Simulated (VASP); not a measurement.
## GdPIr with vdW-DF-cx: from relaxation to properties

What structure does GdPIr take at this level, and what are its properties? The steps: rough relaxation of the start cell, relaxing cell and atoms (vdW-DF-cx), density, ELF and potential (vdW-DF-cx), band structure (vdW-DF-cx), total and projected DOS (vdW-DF-cx), optical spectrum (vdW-DF-cx), bands along the symmetry lines (vdW-DF-cx + SOC) and bands along the symmetry lines (TB-mBJ). The cell is invented: it takes the structure of a Materials Project entry for GdPPt (space group 187 there), with some of its atoms replaced by other elements, volume scaled by an estimate. It may not be a known or stable phase.

Main program and level: VASP 6.6.1; vdW-DF-cx, spin-polarised from a ferromagnetic start; plane waves and PAW (Ir, Gd, P), in the first sound run; inputs show where later runs differ.

This is a report of a sequence of runs, with most program output left out.

### 1. The starting structure

Before any relaxation, the start is as follows. Symmetry: P-6m2, No. 187, hexagonal system. The conventional cell has a = 4.083 Å, b = 4.083 Å, c = 3.922 Å, α = 90.00°, β = 90.00°, γ = 120.00°. Nearest to Ir lie 3 P at 2.36 Å and 6 Gd at 3.07 Å. Nearest to Gd lie 6 P at 3.07 Å and 6 Ir at 3.07 Å. Nearest to P lie 3 Ir at 2.36 Å and 6 Gd at 3.07 Å. It derives from GdPPt. it takes the structure of a Materials Project entry for GdPPt (space group 187 there), with some of its atoms replaced by other elements, volume scaled by an estimate. Farther neighbours are not listed.

As a file:

```xyz
3
Lattice="4.0827 0.0000 0.0000 -2.0413 3.5357 0.0000 0.0000 0.0000 3.9219" Properties=species:S:1:pos:R:3 pbc="T T T"
Ir    0.0000    2.3571    1.9609
Gd    0.0000    0.0000    0.0000
P     2.0413    1.1786    1.9609
```

### 2. Rough relaxation of the start cell

The start is only an estimate, so a cheap relaxation brings it near a minimum before any careful run. vdW-DF-cx takes its exchange from the same plasmon model as its correlation. LUSE_VDW switches on a nonlocal correlation term for dispersion.

The input, INCAR:

```
SYSTEM = GdPIr
PREC = Normal
ENCUT = 450
EDIFF = 1E-05
NELM = 60
ISMEAR = -1
SIGMA = 0.05
LREAL = .FALSE.
ALGO = Fast
GGA = CX
AGGAC = 0
LUSE_VDW = .TRUE.
LASPH = .TRUE.
NBANDS = 23
ISPIN = 2
MAGMOM = 0.6 7 0
LMAXMIX = 6
LORBIT = 11
LWAVE = .FALSE.
LCHARG = .FALSE.
IBRION = 2
NSW = 40
ISIF = 3
EDIFFG = -0.04
```

The input, POSCAR:

```
GdPIr
1.0
    4.0826750000      0.0000000000      0.0000000000
   -2.0413370000      3.5357000000      0.0000000000
    0.0000000000      0.0000000000      3.9218540000
Ir Gd P
1 1 1
Direct
    0.3333333300      0.6666666700      0.5000000000
    0.0000000000      0.0000000000      0.0000000000
    0.6666666700      0.3333333300      0.5000000000
```

The input, KPOINTS:

```
Automatic mesh
0
Gamma
5 5 4
0 0 0
```

PAW data sets: Ir, Gd and P (PBE family, release 64).

Command:

```
> mpirun -np 1 vasp_std
```

Run time: 17 min. Hardware: 1 MPI rank of AMD EPYC 9R45, shared host; peak memory 0.28 GiB.

EDIFF was not reached within NELM cycles, so the run counts as unconverged.

The next step goes on from the cell that it reached.

### 3. Relaxing cell and atoms (vdW-DF-cx)

Properties are meant for the cell that this level of theory prefers, so cell and atoms are relaxed first (ISIF = 3) until forces and stress are small; EDIFFG sets the threshold.

The input, INCAR:

```
SYSTEM = GdPIr
PREC = Accurate
ENCUT = 450
EDIFF = 1E-06
NELM = 100
ISMEAR = -1
SIGMA = 0.05
LREAL = .FALSE.
ALGO = Normal
GGA = CX
AGGAC = 0
LUSE_VDW = .TRUE.
LASPH = .TRUE.
NBANDS = 23
ISPIN = 2
MAGMOM = 0.6 7 0
LMAXMIX = 6
LORBIT = 11
LWAVE = .FALSE.
LCHARG = .FALSE.
IBRION = 2
NSW = 60
ISIF = 3
EDIFFG = -0.01
```

The input, POSCAR:

```
GdPIr
1.0
    4.0731975087     -0.0000000014      0.0000000000
   -2.0365982567      3.5274922543      0.0000000000
    0.0000000000      0.0000000000      3.9163157909
Ir Gd P
1 1 1
Direct
    0.3333333300      0.6666666700      0.5000000000
    0.0000000000      0.0000000000      0.0000000000
    0.6666666700      0.3333333300      0.5000000000
```

The input, KPOINTS:

```
Automatic mesh
0
Gamma
8 8 7
0 0 0
```

Command:

```
> mpirun -np 1 vasp_std
```

Elapsed: 17 min, on 1 MPI rank; peak memory 0.41 GiB.

The cell holds one magnetic atom, so no antiferromagnetic order fits into it. The k-mesh is coarse for a metal. Without U or exact exchange the f electrons of Gd come out too delocalised, which can shrink the cell and pin f bands at the Fermi level. The PAW data sets were made with PBE, which is usual practice but a small mismatch for other functionals. The run keeps the 12 symmetry operations of its start, so it cannot find a distortion of lower symmetry.

Step by step (22 of 26):

| step | energy less that of the first step (eV) | largest force (eV/Å) | pressure (GPa) | volume (Å³) |
| --- | --- | --- | --- | --- |
| 1 | 0.0000 | 0.0000 | -0.61 | 56.27 |
| 2 | 0.0010 | 0.0000 | 1.21 | 55.69 |
| 3 | -0.0005 | 0.0000 | 0.06 | 56.06 |
| 5 | -0.0001 | 0.0000 | 0.63 | 55.87 |
| 6 | -0.0005 | 0.0000 | 0.04 | 56.05 |
| 7 | -0.0004 | 0.0000 | 0.11 | 55.96 |
| 8 | -0.0005 | 0.0000 | 0.25 | 56.01 |
| 9 | -0.0005 | 0.0000 | 0.20 | 56.04 |
| 11 | -0.0006 | 0.0000 | -0.32 | 56.12 |
| 12 | -0.0005 | 0.0000 | -0.14 | 56.07 |
| 13 | -0.0005 | 0.0000 | -0.10 | 56.06 |
| 14 | -0.0005 | 0.0000 | -0.06 | 56.05 |
| 15 | -0.0005 | 0.0000 | 0.11 | 56.05 |
| 16 | -0.0005 | 0.0000 | 0.11 | 56.05 |
| 18 | -0.0006 | 0.0000 | 0.01 | 56.09 |
| 19 | -0.0006 | 0.0000 | -0.16 | 56.18 |
| 20 | -0.0006 | 0.0000 | -0.20 | 56.16 |
| 21 | -0.0006 | 0.0000 | -0.07 | 56.12 |
| 22 | -0.0006 | 0.0000 | -0.02 | 56.13 |
| 24 | -0.0006 | 0.0000 | -0.05 | 56.15 |
| 25 | -0.0006 | 0.0000 | -0.06 | 56.15 |
| 26 | -0.0006 | 0.0000 | 0.04 | 56.12 |

| conventional cell, symmetrised | before | after | change |
| --- | --- | --- | --- |
| a (Å) | 4.073 | 4.063 | -0.3 % |
| b (Å) | 4.073 | 4.063 | -0.3 % |
| c (Å) | 3.916 | 3.926 | +0.3 % |
| volume (Å³/atom) | 18.76 | 18.71 | -0.3 % |

Final coordinates:

```xyz
3
Lattice="4.0626 0.0000 0.0000 -2.0313 3.5184 0.0000 0.0000 0.0000 3.9264" Properties=species:S:1:pos:R:3 pbc="T T T"
Ir    0.0000    2.3456    1.9632
Gd    0.0000    0.0000    0.0000
P     2.0313    1.1728    1.9632
```

This step gave:

- electrons: 32
- bands: 23
- irreducible k-points: 40
- symmetry operations: 12
- free energy (TOTEN): -22.24 eV
- energy at zero smearing: -22.23 eV
- Fermi energy: 6.477 eV
- pressure: 0.03680 GPa
- moment of the cell, from the last line of the log: 6.976 μB
- metallic: yes
- SCF cycles over all ionic steps: 175

Spin moment in the PAW sphere by atom:

| atom | spin moment in the PAW sphere (μB) |
| --- | --- |
| Ir1 | 0.00 |
| Gd2 | 6.75 |
| P3 | -0.02 |

It ends with forces that vanish by symmetry and a pressure of 0.04 GPa.

### 4. Density, ELF and potential (vdW-DF-cx)

The relaxed cell gets a fresh self-consistent run, on a basis set for its own volume, to fix the density and to check the remaining stress.

Edit INCAR of step 3 so:

```diff
@@ -19,6 +19,5 @@
 LWAVE = .FALSE.
-LCHARG = .FALSE.
-IBRION = 2
-NSW = 60
-ISIF = 3
-EDIFFG = -0.01
+LCHARG = .TRUE.
+ISIF = 2
+LELF = .TRUE.
+LVHAR = .TRUE.
```

The input, POSCAR:

```
GdPIr
1.0
    4.0626492480     -0.0000000029      0.0000000000
   -2.0313241289      3.5183571954      0.0000000000
    0.0000000000      0.0000000000      3.9264200280
Ir Gd P
1 1 1
Direct
    0.3333333300      0.6666666700      0.5000000000
    0.0000000000      0.0000000000      0.0000000000
    0.6666666700      0.3333333300      0.5000000000
```

KPOINTS is that of step 3.

Command:

```
> mpirun -np 1 vasp_std
```

Run time: 1.9 min. Hardware: 1 MPI rank; peak memory 0.38 GiB.

With spin, VASP writes an ELF for each channel.

This step gave:

| Property | Result |
| --- | --- |
| SCF cycles | 21 |
| pressure | 0.03767 GPa |

Valence electrons inside each PAW sphere by angular momentum. Sphere charges, by row:

| atom | s (e) | p (e) | d (e) | f (e) | tot (e) |
| --- | --- | --- | --- | --- | --- |
| Ir1 | 0.722 | 0.598 | 7.288 | 0 | 8.608 |
| Gd2 | 2.027 | 5.607 | 0.518 | 7.045 | 15.2 |
| P3 | 0.999 | 1.464 | 0 | 0 | 2.463 |

Spin density in the ab plane at fractional z = 0.500, with atoms of Ir and P within 0.2 Å of it.

Ten even steps from '0' (-3.08 × 1e-3 e/Å³) to '9' (6.60 × 1e-3 e/Å³), each cell a mean:
```
54323688532345
43236899522344
32368778522344
23785578532222
46975588532112
69977897420013
68888875210024
44444432233223
22222210253012
33322100220012
44432101210123
44442223322244
64432345432345
```
Columns run along a (4.1 Å), rows up along b (4.1 Å). Atoms in or near the plane, at fractional coordinates: Ir at (0.33, 0.67), P at (0.67, 0.33).

Valence density in the ab plane at fractional z = 0.500, with atoms of Ir and P within 0.2 Å of it. It is the smooth field of the valence electrons, not physical close to the nuclei.

Ten even steps from '_' (-0.2 e/Å³) to '@' (2.5 e/Å³), each cell a mean:
```
........::--==----::........
......::==++++++--::........
....--==**####**--::........
::::==**@@@@##++--::........
::--++%%@@@@**==--::::::::::
--==**####**++--------------
----++++++==--------::------
::--------::------....::----
::::::::::::----..__..----::
..........::----....::--::..
..........::----------::....
..........::--------::......
..........::----::::........
```
Columns run along a (4.1 Å), rows up along b (4.1 Å). Atoms in or near the plane, at fractional coordinates: Ir at (0.33, 0.67), P at (0.67, 0.33).

ELF of up spins in the ab plane at fractional z = 0.500, with atoms of Ir and P within 0.2 Å of it. It is the smooth field of the valence electrons, not physical close to the nuclei.

Ten even steps from '_' (0.01) to '@' (0.77), each cell a mean:
```
..::==================--::..
::--====--::..::--====--::..
======::______..--======----
====::________..--==++++++++
++==..________::++**####%%##
**==..______--++##@@%%%%@@%%
**==::..::--++##@@%%**%%@@@@
++==----==++%%@@%%==--##@@%%
++======++##@@%%==::==##@@##
========++##%%##++==**%%%%**
--::----**##@@@@@@@@%%%%++==
....::--++##@@@@@@@@##++--::
__..::==++**######**++==::..
```
Columns run along a (4.1 Å), rows up along b (4.1 Å). Atoms in or near the plane, at fractional coordinates: Ir at (0.33, 0.67), P at (0.67, 0.33).

In this run the pressure is 0.04 GPa, small enough to go on.

### 5. Band structure (vdW-DF-cx)

The mesh alone shows little of the dispersion and can miss band extrema, so KPOINTS_OPT adds a path through the symmetry points after the self-consistent cycle.

The input, INCAR:

```
SYSTEM = GdPIr
PREC = Accurate
ENCUT = 450
EDIFF = 1E-06
NELM = 100
ISMEAR = -1
SIGMA = 0.05
LREAL = .FALSE.
ALGO = Normal
GGA = CX
AGGAC = 0
LUSE_VDW = .TRUE.
LASPH = .TRUE.
NBANDS = 30
ISPIN = 2
MAGMOM = 0.004 6.747 -0.017
LMAXMIX = 6
LORBIT = 11
LWAVE = .FALSE.
LCHARG = .FALSE.
```

POSCAR is that of step 4.

KPOINTS is that of step 4.

The input, KPOINTS_OPT:

```
Line mode
16
Line-mode
Reciprocal
  0.00000000   0.00000000   0.00000000 GAMMA
  0.50000000   0.00000000   0.00000000 M

  0.50000000   0.00000000   0.00000000 M
  0.33333333   0.33333333   0.00000000 K

  0.33333333   0.33333333   0.00000000 K
  0.00000000   0.00000000   0.00000000 GAMMA

  0.00000000   0.00000000   0.00000000 GAMMA
  0.00000000   0.00000000   0.50000000 A

  0.00000000   0.00000000   0.50000000 A
  0.50000000   0.00000000   0.50000000 L

  0.50000000   0.00000000   0.50000000 L
  0.33333333   0.33333333   0.50000000 H

  0.33333333   0.33333333   0.50000000 H
  0.00000000   0.00000000   0.50000000 A

  0.50000000   0.00000000   0.50000000 L
  0.50000000   0.00000000   0.00000000 M

  0.33333333   0.33333333   0.00000000 K
  0.33333333   0.33333333   0.50000000 H
```

Command:

```
> mpirun -np 1 vasp_std
```

Elapsed: 4.6 min, on 1 MPI rank; peak memory 0.38 GiB.

Spin-orbit coupling is off here; with elements this heavy it splits and shifts levels by tenths of an eV or more.

Numbers from this step:

```
SCF cycles : 20
bands      : 30
pressure   : 0.04127 GPa
```

Spin up. Electronic bands along the path, in eV, zero at the Fermi level; # counts the bands kept:

| point | #11 | #12 | #13 | #14 | #15 | #16 | #17 | #18 |
| --- | --- | --- | --- | --- | --- | --- | --- | --- |
| Γ | -2.09 | -2.09 | -1.32 | 0.05 | 0.64 | 0.64 | 3.42 | 3.42 |
| 0.53 of the way | -3.07 | -2.46 | -1.30 | -0.65 | 0.43 | 0.97 | 3.63 | 3.88 |
| M | -3.52 | -2.73 | -2.72 | -0.47 | 0.33 | 1.31 | 3.98 | 4.00 |
| 0.53 of the way | -3.47 | -2.94 | -2.30 | -0.84 | 0.52 | 1.82 | 2.61 | 3.31 |
| K | -3.24 | -3.09 | -2.08 | -1.11 | 1.14 | 1.54 | 2.51 | 2.97 |
| 0.47 of the way | -3.37 | -2.27 | -1.76 | -0.52 | -0.11 | 1.37 | 3.26 | 3.76 |
| Γ | -2.09 | -2.09 | -1.32 | 0.05 | 0.64 | 0.64 | 3.42 | 3.42 |
| 0.47 of the way | -2.41 | -2.41 | -1.55 | 0.89 | 0.89 | 0.94 | 3.55 | 3.76 |
| A | -2.94 | -2.94 | -1.08 | 2.00 | 2.00 | 2.91 | 2.95 | 3.34 |
| 0.47 of the way | -2.66 | -2.07 | -1.13 | -0.84 | 0.08 | 1.15 | 3.60 | 3.73 |
| L | -2.46 | -2.34 | -2.01 | -1.23 | -0.62 | -0.17 | 4.11 | 4.47 |
| 0.47 of the way | -2.74 | -2.64 | -1.71 | -1.24 | -0.51 | -0.09 | 4.43 | 4.53 |
| H | -3.00 | -2.87 | -1.63 | -1.30 | -0.48 | 0.09 | 4.53 | 4.60 |
| 0.47 of the way | -2.66 | -1.83 | -1.48 | -1.16 | -0.32 | 0.58 | 3.72 | 3.79 |
| A | -2.94 | -2.94 | -1.08 | 2.00 | 2.00 | 2.91 | 2.95 | 3.34 |
| jump to L | -2.46 | -2.34 | -2.01 | -1.23 | -0.62 | -0.17 | 4.11 | 4.47 |
| 0.53 of the way | -2.96 | -2.66 | -2.49 | -1.11 | -0.09 | 1.09 | 3.52 | 3.94 |
| M | -3.52 | -2.73 | -2.72 | -0.47 | 0.33 | 1.31 | 3.98 | 4.00 |
| jump to K | -3.24 | -3.09 | -2.08 | -1.11 | 1.14 | 1.54 | 2.51 | 2.97 |
| 0.47 of the way | -3.22 | -2.58 | -2.35 | -1.31 | 0.16 | 0.98 | 3.71 | 3.74 |
| H | -3.00 | -2.87 | -1.63 | -1.30 | -0.48 | 0.09 | 4.53 | 4.60 |

Of the projections kept (Ir, Gd, P), the largest for each band there; the rest of the weight can lie on other orbitals:

| point | #11 | #12 | #13 | #14 | #15 | #16 | #17 | #18 |
| --- | --- | --- | --- | --- | --- | --- | --- | --- |
| Γ | Ir 0.88 | Ir 0.88 | P 0.73 | Gd 0.43 | Ir 0.53 | Ir 0.53 | Gd 0.92 | Gd 0.92 |
| M | Ir 0.82 | Ir 0.89 | Ir 0.89 | Ir 0.69 | Ir 0.69 | Ir 0.51 | Gd 0.39 | Gd 0.91 |
| K | Ir 0.73 | Ir 0.79 | Ir 0.95 | Ir 0.94 | Gd 0.73 | Ir 0.62 | Gd 0.81 | Gd 0.51 |
| Γ | Ir 0.88 | Ir 0.88 | P 0.73 | Gd 0.43 | Ir 0.53 | Ir 0.53 | Gd 0.92 | Gd 0.92 |
| A | Ir 0.88 | Ir 0.88 | Ir 0.96 | Ir 0.44 | Ir 0.44 | Ir 0.55 | Gd 0.59 | Gd 0.60 |
| L | Ir 0.90 | Ir 0.92 | Ir 0.75 | Ir 0.94 | Ir 0.64 | Ir 0.63 | Gd 1.00 | Ir 0.37 |

Spin down. The electronic bands at the labelled points (eV, zero at the Fermi level; # counts the bands kept):

| point | #4 | #5 | #6 | #7 | #8 | #9 | #10 | #11 |
| --- | --- | --- | --- | --- | --- | --- | --- | --- |
| Γ | -2.31 | -2.31 | -1.49 | -0.10 | 0.69 | 0.69 | 1.12 | 1.18 |
| 0.53 of the way | -3.29 | -2.54 | -1.33 | -0.65 | 0.21 | 0.73 | 1.06 | 1.07 |
| M | -3.35 | -2.78 | -2.70 | -0.74 | 0.35 | 0.90 | 0.98 | 1.02 |
| 0.53 of the way | -3.46 | -3.00 | -2.33 | -0.95 | 0.44 | 0.93 | 0.98 | 1.01 |
| K | -3.38 | -3.07 | -2.12 | -1.15 | 0.59 | 0.96 | 0.99 | 1.02 |
| 0.47 of the way | -3.32 | -2.37 | -1.81 | -0.50 | -0.12 | 0.77 | 1.03 | 1.06 |
| Γ | -2.31 | -2.31 | -1.49 | -0.10 | 0.69 | 0.69 | 1.12 | 1.18 |
| 0.47 of the way | -2.52 | -2.52 | -1.82 | 0.46 | 0.72 | 0.72 | 1.12 | 1.16 |
| A | -2.85 | -2.85 | -1.26 | 0.76 | 0.76 | 0.76 | 1.11 | 1.11 |
| 0.47 of the way | -2.64 | -1.89 | -1.23 | -0.88 | 0.04 | 0.62 | 1.06 | 1.06 |
| L | -2.44 | -2.38 | -1.86 | -1.26 | -0.54 | 0.18 | 1.02 | 1.03 |
| 0.47 of the way | -2.68 | -2.63 | -1.63 | -1.27 | -0.46 | 0.29 | 1.02 | 1.03 |
| H | -3.07 | -2.66 | -1.61 | -1.31 | -0.42 | 0.48 | 1.00 | 1.02 |
| 0.47 of the way | -2.66 | -1.82 | -1.29 | -1.20 | -0.31 | 0.46 | 1.02 | 1.04 |
| A | -2.85 | -2.85 | -1.26 | 0.76 | 0.76 | 0.76 | 1.11 | 1.11 |
| jump to L | -2.44 | -2.38 | -1.86 | -1.26 | -0.54 | 0.18 | 1.02 | 1.03 |
| 0.53 of the way | -2.92 | -2.65 | -2.44 | -1.17 | -0.09 | 0.93 | 1.00 | 1.02 |
| M | -3.35 | -2.78 | -2.70 | -0.74 | 0.35 | 0.90 | 0.98 | 1.02 |
| jump to K | -3.38 | -3.07 | -2.12 | -1.15 | 0.59 | 0.96 | 0.99 | 1.02 |
| 0.47 of the way | -3.29 | -2.50 | -2.35 | -1.33 | 0.02 | 0.98 | 1.03 | 1.07 |
| H | -3.07 | -2.66 | -1.61 | -1.31 | -0.42 | 0.48 | 1.00 | 1.02 |

Of the projections kept (Ir, Gd, P), the largest for each band there; the rest of the weight can lie on other orbitals:

| point | #4 | #5 | #6 | #7 | #8 | #9 | #10 | #11 |
| --- | --- | --- | --- | --- | --- | --- | --- | --- |
| Γ | Ir 0.93 | Ir 0.93 | P 0.70 | Gd 0.62 | Gd 0.70 | Gd 0.70 | Gd 1.00 | Gd 0.97 |
| M | Ir 0.86 | Ir 0.95 | Ir 0.93 | Ir 0.60 | Ir 0.58 | Gd 0.95 | Gd 0.98 | Gd 0.99 |
| K | Ir 0.86 | Ir 0.91 | Ir 0.96 | Ir 0.92 | Gd 0.69 | Gd 0.96 | Gd 0.97 | Gd 0.99 |
| Γ | Ir 0.93 | Ir 0.93 | P 0.70 | Gd 0.62 | Gd 0.70 | Gd 0.70 | Gd 1.00 | Gd 0.97 |
| A | Ir 0.92 | Ir 0.92 | Ir 0.93 | Gd 0.97 | Gd 0.88 | Gd 0.88 | Gd 1.00 | Gd 1.00 |
| L | Ir 0.92 | Ir 0.95 | Ir 0.75 | Ir 0.95 | Ir 0.65 | Ir 0.60 | Gd 0.99 | Gd 1.00 |

There is no gap at this level.

### 6. Total and projected DOS (vdW-DF-cx)

Here the states are counted by energy and projected on the atoms. The mesh is finer than in the run before.

Edit INCAR of step 5 so:

```diff
@@ -5,3 +5,3 @@
 NELM = 100
-ISMEAR = -1
+ISMEAR = -5
 SIGMA = 0.05
@@ -20 +20,2 @@
 LCHARG = .FALSE.
+NEDOS = 2001
```

POSCAR is that of step 5.

The input, KPOINTS:

```
Automatic mesh
0
Gamma
11 11 10
0 0 0
```

Command:

```
> mpirun -np 1 vasp_std
```

Elapsed: 4.4 min, on 1 MPI rank; peak memory 0.49 GiB.

Flat bands give spikes narrower than the energy grid here, so the curve is not tabled. With tetrahedra the forces and stress of a metal are not exact derivatives of the energy.

Numbers from this step:

```yaml
scf_cycles: 21
irreducible_k_points: 96
free_energy_toten: -22.23 eV
fermi_energy: 6.452 eV
pressure: 0.07838 GPa
moment_of_the_cell_from_the_last_line_of_the_log: 6.941 μB
dos_at_the_fermi_level: 2.183 states/eV/cell
```

The finer mesh and the other smearing move the Fermi level by -0.02 eV from the 8×8×7 run, a small shift, which tests the Fermi level alone.

### 7. Optical spectrum (vdW-DF-cx)

LOPTICS sums transitions from filled to empty bands. NBANDS is raised for it.

Edit INCAR of step 6 so:

```diff
@@ -5,3 +5,3 @@
 NELM = 100
-ISMEAR = -5
+ISMEAR = -1
 SIGMA = 0.05
@@ -13,3 +13,3 @@
 LASPH = .TRUE.
-NBANDS = 30
+NBANDS = 40
 ISPIN = 2
@@ -20,2 +20,4 @@
 LCHARG = .FALSE.
-NEDOS = 2001
+LOPTICS = .TRUE.
+NEDOS = 1500
+CSHIFT = 0.1
```

POSCAR is that of step 6.

KPOINTS is that of step 6.

Command:

```
> mpirun -np 1 vasp_std
```

Run time: 5.5 min. Hardware: 1 MPI rank; peak memory 0.85 GiB.

These are independent-particle spectra without excitons or local fields, and fine structure depends on the mesh and on CSHIFT. The intraband (Drude) part is not in this spectrum.

Numbers from this step:

```yaml
scf_cycles: 18
bands: 40
free_energy_toten: -22.24 eV
fermi_energy: 6.449 eV
pressure: 0.05295 GPa
moment_of_the_cell_from_the_last_line_of_the_log: 6.982 μB
```

The imaginary dielectric function by photon energy; read off at these points:

| photon energy (eV) | xx | zz |
| --- | --- | --- |
| 0.00 | 0 | 0 |
| 0.50 | 14.4 | 2.51 |
| 0.87 | 43.2 | 7.86 |
| 1.00 | 37.3 | 11.9 |
| 1.50 | 26.5 | 25.9 |
| 2.00 | 13.4 | 17.9 |
| 2.50 | 11.3 | 10.1 |
| 3.00 | 7.02 | 7.77 |
| 3.50 | 6.08 | 5.75 |
| 4.00 | 8.11 | 6.81 |
| 4.50 | 8.91 | 6.71 |
| 4.69 | 9.84 | 7.08 |
| 5.00 | 9.76 | 7.93 |
| 5.50 | 8.70 | 7.39 |
| 6.00 | 7.97 | 8.51 |
| 6.50 | 7.38 | 8.15 |
| 7.00 | 7.63 | 7.37 |
| 7.50 | 7.52 | 6.13 |
| 8.00 | 7.28 | 5.23 |
| 8.50 | 7.25 | 5.05 |
| 9.00 | 6.17 | 5.31 |
| 9.50 | 4.78 | 4.93 |
| 10.00 | 3.45 | 4.09 |
| 10.50 | 2.70 | 3.45 |
| 11.00 | 2.52 | 3.65 |
| 11.50 | 2.20 | 2.41 |
| 12.00 | 1.91 | 2.27 |
| 12.50 | 1.60 | 2.31 |
| 13.00 | 1.43 | 1.98 |
| 13.50 | 1.31 | 1.63 |
| 14.00 | 1.16 | 1.30 |
| 14.50 | 1.15 | 1.41 |
| 15.00 | 1.10 | 1.37 |
| 15.50 | 1.04 | 1.37 |
| 16.00 | 1.01 | 1.23 |
| 16.50 | 0.766 | 1.22 |
| 17.00 | 0.629 | 1.22 |
| 17.50 | 0.594 | 1.06 |
| 18.00 | 0.563 | 1.13 |
| 18.50 | 0.568 | 0.970 |
| 19.00 | 0.580 | 0.828 |
| 19.50 | 0.518 | 0.694 |
| 20.00 | 0.630 | 0.760 |
| 20.50 | 0.830 | 0.812 |
| 21.00 | 0.708 | 0.835 |
| 21.50 | 0.702 | 0.824 |
| 22.00 | 0.813 | 0.996 |
| 22.50 | 0.787 | 0.867 |
| 23.00 | 0.642 | 0.790 |
| 23.50 | 0.954 | 1.09 |
| 24.00 | 1.18 | 1.07 |
| 24.50 | 1.23 | 0.896 |

The real dielectric function by photon energy:

| photon energy (eV) | xx | zz |
| --- | --- | --- |
| 0 | 42.3 | 23.0 |
| 1 | 14.4 | 28.7 |
| 2 | 0.648 | 4.06 |
| 3 | 1.65 | 1.91 |
| 4 | 6.01 | 4.72 |
| 5 | 2.97 | 3.99 |
| 6 | 1.67 | 3.03 |
| 7 | 0.556 | 0.0318 |
| 8 | -0.469 | -0.553 |
| 9 | -2.64 | -0.212 |
| 10 | -2.91 | -1.39 |
| 11 | -1.88 | -1.45 |
| 12 | -1.52 | -0.822 |
| 13 | -1.06 | -0.924 |
| 14 | -0.756 | -0.573 |
| 15 | -0.484 | -0.279 |
| 16 | -0.425 | -0.173 |
| 17 | -0.196 | -0.112 |
| 18 | 0.115 | 0.0195 |
| 19 | 0.295 | -0.00392 |
| 20 | 0.623 | 0.319 |
| 21 | 0.525 | 0.456 |
| 22 | 0.647 | 0.508 |
| 23 | 0.775 | 0.614 |
| 24 | 0.870 | 0.483 |

(Continued in part 2 of 2.)

[Lines on the potential files, build, host, timing and source positions are cut from VASP's logs without a mark.]

[Logs are printed without paths, hosts, clocks, repeated set-up lines and the standing remarks that a program may print on its own settings, such as how far it seeks lower states.]

[Hosts, paths, dates, database ids (printed as entryN), source tags and the programs' standing remarks are cut or masked in the printed files.]

[A measured line is paired with the nearest computed mode of its activity, which favours agreement.]

[In band tables of VASP the shares of atoms and orbitals are scaled to a sum of 1 inside the atoms' spheres.]
